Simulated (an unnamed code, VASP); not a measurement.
## SnO2 in two plane-wave programs

Aim: how closely do two programs agree when they are given the same cell, functional and k mesh? The cell is taken from a series of runs on this material, whose earlier steps may have relaxed, scaled, displaced or heated it; both programs get it as it stands.

Main program and level: unnamed code; plane waves, with VASP 6.6.1 beside it; PBE.

### Step 1. Starting point

The cell holds 3 atoms: 1 Sn and 2 O. Cell: a = 3.227 Å, b = 3.300 Å, c = 28.308 Å, α = 90.0°, β = 90.0°, γ = 119.3°. Vacuum lies along c.

Coordinates:

```cif
data_structure
_symmetry_space_group_name_H-M 'P 1'
_symmetry_Int_Tables_number 1
_cell_length_a 3.2273
_cell_length_b 3.3002
_cell_length_c 28.3080
_cell_angle_alpha 90.000
_cell_angle_beta 90.000
_cell_angle_gamma 119.272
_cell_volume 263.00
loop_
_atom_site_label
_atom_site_type_symbol
_atom_site_fract_x
_atom_site_fract_y
_atom_site_fract_z
_atom_site_occupancy
Sn1 Sn 0.00000 0.00000 0.35326 1
O2 O 0.33376 0.66752 0.38824 1
O3 O 0.66624 0.33248 0.31827 1
```

### Step 2. VASP: zone-centre phonons, PBE, pair 1

Second derivatives magnify differences that forces hide, and they need a tight electronic threshold.

Lines of VASP's logs that name or quote its potential files are left out.

The input, INCAR:

```
SYSTEM = SnO2
PREC = Accurate
ENCUT = 600
EDIFF = 1E-08
NELM = 120
ISMEAR = 0
SIGMA = 0.01
LREAL = .FALSE.
ALGO = Normal
GGA = PE
NBANDS = 19
LORBIT = 11
LWAVE = .FALSE.
LCHARG = .FALSE.
ISIF = 2
IBRION = 8
LASPH = .TRUE.
GGA_COMPAT = .FALSE.
EFERMI = MIDGAP
NELMDL = -8
KPAR = 2
```

The input, POSCAR:

```
SnO2
1.0
    3.2272770113      0.0000000000      0.0000000000
   -1.6136385057      2.8787509932      0.0000000000
    0.0000000000      0.0000000000     28.3080000000
Sn O
1 2
Direct
    0.0000000000      0.0000000000      0.3532570298
    0.3337600890      0.6675201781      0.3882423654
    0.6662399110      0.3324798219      0.3182716942
```

The input, KPOINTS:

```
Automatic mesh
0
Gamma
9 9 1
0 0 0
```

Potentials, in the order of the species: Sn_d and O (PBE family, release 64).

Launch:

```console
mpirun -np 2 vasp_std
```

Numbers of over 12 decimals in the logs are rounded to 6 here.

Output:

```text
[banner, memory and clock lines left out]
running    2 mpi-ranks, on    1 nodes
 distrk:  each k-point on    1 cores,    2 groups
 distr:  one band on    1 cores,    1 groups

 POSCAR found type information on POSCAR SnO
 POSCAR found :  2 types and       3 ions
 LDA part: xc-table for (Slater+PW92), standard interpolation
 POSCAR, INCAR and KPOINTS ok, starting setup
 FFT: planning ... GRIDC
 FFT: planning ... GRID_SOFT
 FFT: planning ... GRID
 WAVECAR not read
 entering main loop
       N       E                     dE             d eps       ncg     rms          rms(c)
DAV:   1     0.243876282684E+03    0.24388E+03   -0.12259E+04  1094   0.123E+03
DAV:   2     0.178206110496E+02   -0.22606E+03   -0.21847E+03  1292   0.275E+02
DAV:   3    -0.203292417617E+02   -0.38150E+02   -0.37962E+02  1301   0.133E+02
DAV:   4    -0.211884929412E+02   -0.85925E+00   -0.85865E+00  1258   0.234E+01
DAV:   5    -0.212030146223E+02   -0.14522E-01   -0.14520E-01  1281   0.293E+00
DAV:   6    -0.212034461782E+02   -0.43156E-03   -0.43155E-03  1339   0.484E-01
DAV:   7    -0.212034606765E+02   -0.14498E-04   -0.14498E-04  1383   0.718E-02
DAV:   8    -0.212034607843E+02   -0.10774E-06   -0.10776E-06  1349   0.670E-03    0.107E+01
DAV:   9    -0.181867032636E+02    0.30168E+01   -0.14499E+01  1520   0.610E+01    0.443E+00
DAV:  10    -0.181857248606E+02    0.97840E-03   -0.78893E-01   986   0.691E+00    0.226E+00
DAV:  11    -0.181639924133E+02    0.21732E-01   -0.89183E-02  1153   0.305E+00    0.719E-01
DAV:  12    -0.181609415479E+02    0.30509E-02   -0.15980E-02  1498   0.190E+00    0.107E-01
DAV:  13    -0.181615811093E+02   -0.63956E-03   -0.22545E-03  1159   0.452E-01    0.405E-02
DAV:  14    -0.181616295787E+02   -0.48469E-04   -0.16916E-04  1418   0.128E-01    0.176E-02
[...]
DAV:  20    -0.181619203901E+02   -0.17909E-04   -0.44897E-07  1185   0.250E-03    0.105E-03
DAV:  21    -0.181619301996E+02   -0.98094E-05   -0.54957E-07  1281   0.481E-03    0.537E-04
DAV:  22    -0.181619316964E+02   -0.14968E-05   -0.18849E-08  1183   0.184E-03    0.224E-04
DAV:  23    -0.181619329057E+02   -0.12094E-05   -0.11197E-08   950   0.521E-04    0.698E-05
DAV:  24    -0.181619334756E+02   -0.56990E-06   -0.43541E-09  1023   0.366E-04    0.726E-05
DAV:  25    -0.181619336957E+02   -0.22002E-06   -0.21293E-09   958   0.225E-04    0.364E-05
DAV:  26    -0.181619337066E+02   -0.10905E-07   -0.27288E-12  1170   0.103E-04    0.490E-06
DAV:  27    -0.181619337149E+02   -0.83583E-08    0.74147E-11   825   0.701E-05
   1 F= -.18161934E+02 E0= -.18161934E+02  d E =0.000000E+00
 Linear response reoptimize wavefunctions to high precision
DAV:   1    -0.181619337203E+02   -0.53310E-08    0.93672E-11   959   0.509E-05
DAV:   2    -0.181619337203E+02   -0.87311E-10    0.10245E-10   990   0.149E-05
 Linear response DOF=           6
 Linear response progress:
  Degree of freedom:   1/  6
       N       E                     dE             d eps       ncg     rms          rms(c)
RMM:   1    -0.200394227218E+00   -0.20039E+00    0.18374E+00  1217   0.173E+01
RMM:   2    -0.206820116539E+00   -0.64259E-02   -0.19009E-02  1734   0.112E+00    0.978E-02
RMM:   3    -0.206506223781E+00    0.31389E-03   -0.15227E-03  1786   0.272E-01    0.554E-02
RMM:   4    -0.206050976772E+00    0.45525E-03   -0.15895E-04  1826   0.946E-02    0.284E-02
RMM:   5    -0.205870735211E+00    0.18024E-03   -0.34316E-05  1868   0.427E-02    0.679E-03
RMM:   6    -0.205858562121E+00    0.12173E-04   -0.47912E-06  2025   0.158E-02    0.190E-03
RMM:   7    -0.205870473594E+00   -0.11911E-04   -0.78355E-07  2046   0.547E-03    0.478E-04
RMM:   8    -0.205870593549E+00   -0.11996E-06   -0.23125E-07  2014   0.204E-03    0.146E-04
RMM:   9    -0.205871447040E+00   -0.85349E-06    0.29986E-07  2009   0.920E-04    0.361E-05
RMM:  10    -0.205871552053E+00   -0.10501E-06    0.10108E-06  2114   0.433E-04    0.105E-05
RMM:  11    -0.205871561830E+00   -0.97763E-08    0.72054E-07  2109   0.232E-04    0.301E-06
RMM:  12    -0.205871552690E+00    0.91401E-08    0.47542E-07  2057   0.145E-04    0.417E-06
RMM:  13    -0.205871531851E+00    0.20838E-07    0.36199E-07  2059   0.998E-05    0.158E-06
RMM:  14    -0.205871522145E+00    0.97067E-08    0.23010E-07  1985   0.746E-05    0.433E-07
RMM:  15    -0.205871527038E+00   -0.48934E-08    0.16990E-07  1861   0.576E-05    0.107E-06
RMM:  16    -0.205871530439E+00   -0.34012E-08    0.10552E-07  1833   0.465E-05    0.239E-06
RMM:  17    -0.205871525451E+00    0.49888E-08    0.80178E-08  1828   0.389E-05    0.146E-06
 first order change of Fermi-energy   0.41068E-04
 force on displaced ion       1 direction 1 : -13.868   0.000   0.000
 Linear response progress:
  Degree of freedom:   2/  6
       N       E                     dE             d eps       ncg     rms          rms(c)
RMM:   1    -0.200988015777E+00   -0.20099E+00    0.18314E+00  1212   0.173E+01
RMM:   2    -0.207214335766E+00   -0.62263E-02   -0.19179E-02  1743   0.113E+00    0.979E-02
RMM:   3    -0.206880533106E+00    0.33380E-03   -0.15448E-03  1780   0.276E-01    0.550E-02
RMM:   4    -0.206433954471E+00    0.44658E-03   -0.16932E-04  1844   0.100E-01    0.308E-02
RMM:   5    -0.206296213152E+00    0.13774E-03   -0.41269E-05  1962   0.470E-02    0.194E-02
RMM:   6    -0.206203933556E+00    0.92280E-04   -0.94366E-06  1922   0.250E-02    0.351E-03
[...]
RMM:   9    -0.242942144403E+00    0.11517E-04   -0.43053E-06  1984   0.687E-03    0.101E-03
RMM:  10    -0.242951462010E+00   -0.93176E-05   -0.11126E-06  1873   0.347E-03    0.363E-04
RMM:  11    -0.242949935132E+00    0.15269E-05   -0.54585E-07  1920   0.206E-03    0.411E-04
RMM:  12    -0.242950797036E+00   -0.86190E-06   -0.63630E-07  1948   0.132E-03    0.148E-04
RMM:  13    -0.242950990369E+00   -0.19333E-06   -0.22104E-07  2009   0.523E-04    0.116E-04
RMM:  14    -0.242950818034E+00    0.17234E-06    0.34559E-07  1938   0.455E-04    0.520E-05
RMM:  15    -0.242951022838E+00   -0.20480E-06   -0.56729E-07  1985   0.152E-04    0.289E-05
RMM:  16    -0.242950951556E+00    0.71282E-07    0.32884E-07  1919   0.185E-04    0.249E-05
RMM:  17    -0.242951008831E+00   -0.57275E-07   -0.12161E-07  1980   0.655E-05    0.773E-06
RMM:  18    -0.242950982815E+00    0.26016E-07   -0.11464E-08  1866   0.694E-05    0.450E-06
RMM:  19    -0.242950996093E+00   -0.13278E-07    0.52155E-08  1889   0.432E-05    0.125E-06
RMM:  20    -0.242950992954E+00    0.31391E-08   -0.68980E-08  1928   0.278E-05    0.555E-07
 first order change of Fermi-energy   0.45057E-03
 force on displaced ion       1 direction 3 :  -0.000   1.455 -23.334
 Linear response progress:
  Degree of freedom:   4/  6
       N       E                     dE             d eps       ncg     rms          rms(c)
RMM:   1    -0.370952354321E+00   -0.37095E+00    0.23613E-01  3352   0.400E+00
RMM:   2    -0.355489699300E+00    0.15463E-01   -0.11156E-02  2651   0.115E+00    0.155E-01
RMM:   3    -0.357520906327E+00   -0.20312E-02   -0.15995E-03  2824   0.306E-01    0.843E-02
RMM:   4    -0.359124536516E+00   -0.16036E-02   -0.50810E-04  2706   0.165E-01    0.175E-02
RMM:   5    -0.359120941159E+00    0.35954E-05   -0.42455E-05  3084   0.434E-02    0.875E-03
RMM:   6    -0.359015774939E+00    0.10517E-03   -0.91953E-06  3138   0.189E-02    0.187E-03
RMM:   7    -0.359044381529E+00   -0.28607E-04   -0.67426E-07  3158   0.555E-03    0.910E-04
RMM:   8    -0.359037864097E+00    0.65174E-05   -0.26869E-07  3223   0.216E-03    0.173E-04
RMM:   9    -0.359038706071E+00   -0.84197E-06   -0.10876E-07  3356   0.695E-04    0.737E-05
RMM:  10    -0.359039567517E+00   -0.86145E-06    0.18201E-07  3279   0.254E-04    0.196E-05
RMM:  11    -0.359039637614E+00   -0.70098E-07    0.10214E-07  3326   0.942E-05    0.671E-06
RMM:  12    -0.359039675062E+00   -0.37448E-07   -0.53903E-09  3339   0.454E-05    0.301E-06
RMM:  13    -0.359039649952E+00    0.25110E-07    0.31465E-10  3289   0.262E-05    0.568E-07
RMM:  14    -0.359039656614E+00   -0.66620E-08    0.28199E-11  3017   0.188E-05    0.311E-07
 first order change of Fermi-energy   0.11765E-03
 force on displaced ion       2 direction 1 :  -9.079  -0.005  -0.001
 Linear response progress:
  Degree of freedom:   5/  6
       N       E                     dE             d eps       ncg     rms          rms(c)
RMM:   1    -0.369558951366E+00   -0.36956E+00    0.25538E-01  2036   0.397E+00
RMM:   2    -0.356136368658E+00    0.13423E-01   -0.10428E-02  1613   0.114E+00    0.153E-01
RMM:   3    -0.358086352339E+00   -0.19500E-02   -0.15746E-03  1722   0.308E-01    0.828E-02
RMM:   4    -0.359653809538E+00   -0.15675E-02   -0.51209E-04  1665   0.168E-01    0.180E-02
RMM:   5    -0.359670272300E+00   -0.16463E-04   -0.43501E-05  1898   0.448E-02    0.107E-02
RMM:   6    -0.359558477546E+00    0.11179E-03   -0.10577E-05  1899   0.208E-02    0.227E-03
RMM:   7    -0.359566678530E+00   -0.82010E-05   -0.58742E-07  1952   0.570E-03    0.115E-03
RMM:   8    -0.359579634849E+00   -0.12956E-04   -0.16320E-07  1915   0.252E-03    0.383E-04
RMM:   9    -0.359574779447E+00    0.48554E-05   -0.16297E-08  1943   0.954E-04    0.880E-05
RMM:  10    -0.359576613559E+00   -0.18341E-05    0.19144E-08  1911   0.357E-04    0.298E-05
RMM:  11    -0.359576414616E+00    0.19894E-06    0.62677E-08  2020   0.140E-04    0.735E-06
RMM:  12    -0.359576534995E+00   -0.12038E-06    0.12017E-09  2033   0.612E-05    0.493E-06
RMM:  13    -0.359576504155E+00    0.30840E-07    0.27513E-08  1970   0.388E-05    0.237E-06
RMM:  14    -0.359576501498E+00    0.26569E-08    0.17190E-08  1989   0.278E-05    0.241E-06
 first order change of Fermi-energy  -0.40184E-01
 force on displaced ion       2 direction 2 :   0.000  -8.100   0.566
 Linear response progress:
  Degree of freedom:   6/  6
       N       E                     dE             d eps       ncg     rms          rms(c)
RMM:   1    -0.407639341421E+00   -0.40764E+00    0.21215E-01  2003   0.404E+00
RMM:   2    -0.395526918827E+00    0.12112E-01   -0.13754E-02  1684   0.101E+00    0.186E-01
RMM:   3    -0.396439922094E+00   -0.91300E-03   -0.21653E-03  1850   0.317E-01    0.806E-02
RMM:   4    -0.397085093083E+00   -0.64517E-03   -0.31185E-04  1811   0.125E-01    0.396E-02
RMM:   5    -0.397511233476E+00   -0.42614E-03   -0.18603E-04  1895   0.852E-02    0.120E-02
RMM:   6    -0.397493607998E+00    0.17625E-04   -0.88315E-06  1935   0.213E-02    0.714E-03
RMM:   7    -0.397351476103E+00    0.14213E-03   -0.37002E-06  1754   0.130E-02    0.206E-03
RMM:   8    -0.397345409127E+00    0.60670E-05   -0.72399E-07  1887   0.502E-03    0.156E-03
RMM:   9    -0.397311049794E+00    0.34359E-04   -0.23902E-06  1849   0.564E-03    0.603E-04
RMM:  10    -0.397296371059E+00    0.14679E-04   -0.65726E-07  1945   0.266E-03    0.422E-04
RMM:  11    -0.397284543901E+00    0.11827E-04   -0.43525E-07  1888   0.203E-03    0.227E-04
RMM:  12    -0.397281863382E+00    0.26805E-05   -0.42234E-07  1930   0.105E-03    0.126E-04
RMM:  13    -0.397280062070E+00    0.18013E-05    0.10442E-06  1944   0.735E-04    0.772E-05
RMM:  14    -0.397278674763E+00    0.13873E-05   -0.90988E-08  1875   0.390E-04    0.322E-05
RMM:  15    -0.397278279467E+00    0.39530E-06    0.59371E-08  2025   0.208E-04    0.237E-05
RMM:  16    -0.397278039194E+00    0.24027E-06    0.32557E-08  1963   0.131E-04    0.108E-05
RMM:  17    -0.397277965753E+00    0.73441E-07    0.11051E-07  1954   0.112E-04    0.615E-06
RMM:  18    -0.397277906447E+00    0.59306E-07   -0.51550E-08  1945   0.554E-05    0.341E-06
RMM:  19    -0.397277872589E+00    0.33858E-07    0.11266E-09  1940   0.515E-05    0.168E-06
RMM:  20    -0.397277858397E+00    0.14192E-07    0.16893E-08  1978   0.386E-05    0.110E-06
RMM:  21    -0.397277855364E+00    0.30333E-08   -0.90788E-09  1951   0.338E-05    0.502E-07
 first order change of Fermi-energy  -0.17315E+01
 force on displaced ion       2 direction 3 :  -0.000   0.563 -12.071
 Linear response finished
```

From OUTCAR (step 2):

```text
ion  position               nearest neighbor table
   1  0.000  0.000  0.353-   3 2.12   2 2.12   3 2.12   2 2.12   3 2.16   2 2.16
   2  0.334  0.668  0.388-   1 2.12   1 2.12   1 2.16
   3  0.666  0.332  0.318-   1 2.12   1 2.12   1 2.16

  LATTYP: Found a base centered orthorhombic cell.
 ALAT       =     3.2272770113
 B/A-ratio  =     1.7840123318
 C/A-ratio  =     8.7714813141

 Subroutine GETGRP returns: Found  4 space group operations
 (whereof  2 operations were pure point group operations)

The static configuration has the point symmetry C_1h.
 The point group associated with its full space group is C_2h.

 Found     25 irreducible k-points:

   k-points           NKPTS =     25   k-points in BZ     NKDIM =     25   number of bands    NBANDS=     19

   dimension x,y,z NGX =    28 NGY =   28 NGZ =  240
   dimension x,y,z NGXF=    56 NGYF=   56 NGZF=  480

   ENCUT  =  600.0 eV  44.10 Ry    6.64 a.u.   6.45  6.59 56.54*2*pi/ulx,y,z

   NELECT =      26.0000    total number of electrons

 k-points in reciprocal lattice and weights: Automatic mesh
   0.00000000  0.00000000  0.00000000       0.012
   0.11111111  0.00000000  0.00000000       0.049
   0.22222222  0.00000000  0.00000000       0.049
   0.33333333  0.00000000  0.00000000       0.049
   0.44444444  0.00000000  0.00000000       0.049
   0.00000000  0.11111111  0.00000000       0.025
   0.11111111  0.11111111  0.00000000       0.049
   0.22222222  0.11111111  0.00000000       0.049
   0.33333333  0.11111111  0.00000000       0.049
[...]
0.00000000  0.44444444  0.00000000       0.025
   0.11111111  0.44444444  0.00000000       0.025

 average (electrostatic) potential at core
       1-111.4938       2 -79.6670       3 -79.6670

  Total       -0.4172077     -1.8493493      0.0126493      0.0000000     -0.0129916      0.0000000
  in kB       -2.5416364    -11.2662657      0.0770599      0.0000000     -0.0791452      0.0000000
  external PRESSURE =      -4.5769474 kB  Pullay stress =       0.0000000 kB

  energy-cutoff  :      600.00
  volume of cell :      263.00
      direct lattice vectors                 reciprocal lattice vectors
     3.227277011  0.000000000  0.000000000     0.309858744  0.173686436  0.000000000
    -1.613638506  2.878750993  0.000000000     0.000000000  0.347372872  0.000000000
     0.000000000  0.000000000 28.308000000     0.000000000  0.000000000  0.035325703

 POSITION                                       TOTAL-FORCE (eV/Angst)
 -----------------------------------------------------------------------------------
      0.00000      0.00000     10.00000         0.000000      0.000000     -0.000000
     -0.00000      1.92162     10.99036         0.000000     -0.006350      0.048687
      1.61364      0.95713      9.00964        -0.000000      0.006350     -0.048687
 -----------------------------------------------------------------------------------
    total drift:                                0.000000      0.000006      0.000017

 Eigenvectors and eigenvalues of the dynamical matrix
 ----------------------------------------------------

   1 f  =   15.103924 THz    94.900751 2PiTHz  503.812662 cm-1    62.464781 meV
             X         Y         Z           dx          dy          dz
      0.000000  0.000000 10.000000    -0.000000    0.055272   -0.457287
     -0.000000  1.921624 10.990365     0.000000   -0.075416    0.623080
      1.613639  0.957127  9.009635     0.000000   -0.075416    0.623080

   2 f  =   13.840679 THz    86.963552 2PiTHz  461.675363 cm-1    57.240424 meV
             X         Y         Z           dx          dy          dz
      0.000000  0.000000 10.000000     0.000000    0.000000   -0.000000
     -0.000000  1.921624 10.990365     0.000000   -0.133667    0.694358
      1.613639  0.957127  9.009635    -0.000000    0.133667   -0.694358

   3 f  =   13.077684 THz    82.169514 2PiTHz  436.224596 cm-1    54.084932 meV
             X         Y         Z           dx          dy          dz
      0.000000  0.000000 10.000000    -0.000000    0.000000    0.000000
     -0.000000  1.921624 10.990365     0.707107   -0.000000   -0.000000
      1.613639  0.957127  9.009635    -0.707107    0.000000    0.000000

   4 f  =   12.608376 THz    79.220760 2PiTHz  420.570138 cm-1    52.144028 meV
             X         Y         Z           dx          dy          dz
      0.000000  0.000000 10.000000    -0.000000    0.000000    0.000000
     -0.000000  1.921624 10.990365    -0.000000   -0.694358   -0.133667
      1.613639  0.957127  9.009635     0.000000    0.694358    0.133667

   5 f  =   11.614532 THz    72.976256 2PiTHz  387.419081 cm-1    48.033823 meV
             X         Y         Z           dx          dy          dz
      0.000000  0.000000 10.000000    -0.460065    0.000000    0.000000
     -0.000000  1.921624 10.990365     0.627830   -0.000000   -0.000000
      1.613639  0.957127  9.009635     0.627830   -0.000000   -0.000000

   6 f  =   10.447858 THz    65.645830 2PiTHz  348.503040 cm-1    43.208851 meV
             X         Y         Z           dx          dy          dz
      0.000000  0.000000 10.000000     0.000000    0.457598    0.055466
     -0.000000  1.921624 10.990365    -0.000000   -0.622966   -0.075344
      1.613639  0.957127  9.009635    -0.000000   -0.622966   -0.075344

   7 f/i=    0.002064 THz     0.012967 2PiTHz    0.068838 cm-1     0.008535 meV
             X         Y         Z           dx          dy          dz
      0.000000  0.000000 10.000000     0.000000    0.851093    0.251305
     -0.000000  1.921624 10.990365     0.000000    0.312607    0.092306
      1.613639  0.957127  9.009635     0.000000    0.312607    0.092306

   8 f/i=    0.003216 THz     0.020206 2PiTHz    0.107269 cm-1     0.013300 meV
             X         Y         Z           dx          dy          dz
      0.000000  0.000000 10.000000    -0.000000   -0.251378    0.851268
     -0.000000  1.921624 10.990365    -0.000000   -0.092207    0.312368
      1.613639  0.957127  9.009635    -0.000000   -0.092207    0.312368

   9 f/i=    0.009495 THz     0.059656 2PiTHz    0.316705 cm-1     0.039266 meV
             X         Y         Z           dx          dy          dz
      0.000000  0.000000 10.000000     0.887885   -0.000000    0.000000
     -0.000000  1.921624 10.990365     0.325315   -0.000000    0.000000
      1.613639  0.957127  9.009635     0.325315   -0.000000    0.000000

 ELASTIC MODULI CONTR FROM IONIC RELAXATION (kBar)
 Direction    XX          YY          ZZ          XY          YZ          ZX
 --------------------------------------------------------------------------------
 XX         -88.4384    -82.8806   -114.2522      0.0000      4.1175     -0.0000
 YY         -82.8806    -81.3286   -106.9736      0.0000     25.8335     -0.0000
 ZZ        -114.2522   -106.9736   -147.6033      0.0000      4.7273     -0.0000
 XY           0.0000      0.0000      0.0000     -0.4925     -0.0000      7.9335
 YZ           4.1175     25.8335      4.7273     -0.0000   -132.2527      0.0000
 ZX          -0.0000     -0.0000     -0.0000      7.9335      0.0000   -127.8015
 --------------------------------------------------------------------------------
```

(Part 1 of 3 ends here.)

[Lines on the potential files, build, host, timing and source positions are cut from VASP's logs without a mark.]

[Logs are printed without paths, hosts, clocks, repeated set-up lines and the standing remarks that a program may print on its own settings, such as how far it seeks lower states.]

[Hosts, paths, dates, database ids (printed as entryN), source tags and the programs' standing remarks are cut or masked in the printed files.]

[VASP runs that did not converge can be left out without a line of their own.]
